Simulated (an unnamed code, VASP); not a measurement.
Two plane-wave programs on BeZnSe2

INCAR

```
PREC     = Accurate       # precision mode
ENCUT    = 600            # plane-wave cutoff, eV
EDIFF    = 1E-6           # SCF threshold, eV
ISMEAR   = 0              # smearing method
SIGMA    = 0.1            # smearing width, eV
LREAL    = False          # projectors in reciprocal space
LASPH    = True           # aspherical terms in the spheres
NELM     = 60             # most SCF steps
ALGO     = Normal         # electronic algorithm
ISIF     = 3              # what is computed and relaxed
LWAVE    = False          # write WAVECAR
LCHARG   = False          # write CHGCAR
GGA      = PE             # functional
IBRION   = 2              # ionic algorithm
NSW      = 90             # ionic steps
EDIFFG   = -0.04          # ionic threshold
```

Contents of KPOINTS:

```
regular mesh
0
Gamma
  6 6 4
```

The input POSCAR:

```
BeZnSe2
1.0
    3.9817068800      0.0000000000      0.0000000000
   -1.9908534400      3.4482593100      0.0000000000
    0.0000000000      0.0000000000      6.1344495700
Be Zn Se
1 1 2
Direct
    0.3333333300      0.6666666700      0.0000000000
    0.6666666700      0.3333333300      0.5000000000
    0.6666666700      0.3333333300      0.0000000000
    0.0000000000      0.0000000000      0.0000000000
```

Input for the unnamed code:

```yaml
crystal:
  lattice:
    - [3.98170688, 0.0, 0.0]
    - [-1.99085344, 3.44825931, 0.0]
    - [0.0, 0.0, 6.13444957]
  atoms:
    - { symbol: Be, position: [0.33333333, 0.66666667, 0.0] }
    - { symbol: Zn, position: [0.66666667, 0.33333333, 0.5] }
    - { symbol: Se, position: [0.66666667, 0.33333333, 0.0] }
    - { symbol: Se, position: [0.0, 0.0, 0.0] }
basis:
  ecutwfc: 420
kpoints:
  mp_grid: { grid: [6, 6, 4] }
hamiltonian:
  xc: pbe
scf:
  occupations: { method: gaussian, width: 0.1 }
  lower_state_search: "off"
output:
  forces: true
  stress: true
  eigenvalues: true
relax:
  adjacent_minimum: "off"
  f_tol: 0.04
  max_steps: 70
  cell: { stress_tol: 0.4 }
```

Alike in both runs: task relaxation of cell and atoms; functional PBE; k mesh 6 × 6 × 4; occupations gaussian, width 0.1 eV; no spin polarisation.

|  | VASP | unnamed code |
| --- | --- | --- |
| version | VASP 6.6.1 | unnamed code |
| potentials or method | VASP PAW PBE potentials, release 64 (Be, Zn, Se) | scalar-relativistic, plane waves, PAW |
| plane-wave cutoff (eV) | 600 | 420 |
| valence electrons in the cell | 26 | 46 |

VASP gave:

| Quantity | Value |
| --- | --- |
| gap on the k mesh at the Fermi level, each at its own relaxed structure (eV) | none |
| relaxed volume (Å³/atom) | 25.90 |
| relaxed cell length with the largest relative difference (Å) | 4.655 |
| energy change over the relaxation (meV/atom) | -692 |

Problem. Which values does the unnamed code return?

Solution. gap on the k mesh at the Fermi level, each at its own relaxed structure (eV): none; relaxed volume (Å³/atom): 25.97; relaxed cell length with the largest relative difference (Å): 4.660; energy change over the relaxation (meV/atom): -685.

A gap of «none» marks a metal or a gap that the smearing closes. The two sets of potentials don't hold the same shells in valence.

Caveats: the volume moved by over 15 % (VASP).

Cost of the runs:

|  | unnamed code | VASP |
| --- | --- | --- |
| wall time | 52 s | not given |
| run on | 1 thread | 1 core |
| processor | Intel Xeon Platinum 8488C (Sapphire Rapids) | Intel Xeon 6975P-C (Granite Rapids) |
| launch command | `dft run input.yaml --threads 1 --pin off --max-ram 2560MiB --backend cpu --events-out ev --progress --plain --runs-dir out` | `mpirun -np 1 vasp_std > vasp.out` |

Each run was timed once on a host shared with other jobs, which can slow it. The unnamed code's time covers its whole relaxation, of 11 steps. The unnamed code was a development build. These times show the scale of the cost.
